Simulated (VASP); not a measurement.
Given:

```yaml
crystal:
  lattice:
    - [2.85372, 0.00000, 0.00000]
    - [-1.42686, 2.47139, 0.00000]
    - [0.00000, 0.00000, 28.92759]
  atoms:
    - { symbol: Al, position: [0.33333, 0.66667, 0.29855] }
    - { symbol: Al, position: [0.00000, 0.00000, 0.37928] }
    - { symbol: Al, position: [0.66667, 0.33333, 0.45957] }
    - { symbol: Al, position: [0.33333, 0.66667, 0.54043] }
    - { symbol: Al, position: [0.00000, 0.00000, 0.62072] }
    - { symbol: Al, position: [0.66667, 0.33333, 0.70145] }
```

The numbers are results of PBE GGA, VASP's PBE PAW potentials (set 64) (plane waves; VASP 6.6.1), not measurements. Settings: PREC = Normal, 400 eV cut-off, 11×11×1 Γ-centred mesh, first-order Methfessel-Paxton smearing of 0.10 eV, potentials Al.

**Question.** Predict the energy per atom (σ→0), band gap (on the k-mesh) with the smallest direct gap where there is one.

**Answer.** 
```yaml
band gap (on the k-mesh): none (metal, semimetal or under 0.01 eV)
energy per atom (σ→0): -3.624 eV/atom
```

The cell is a thin slab with vacuum, built from Al (fcc): (111) face.
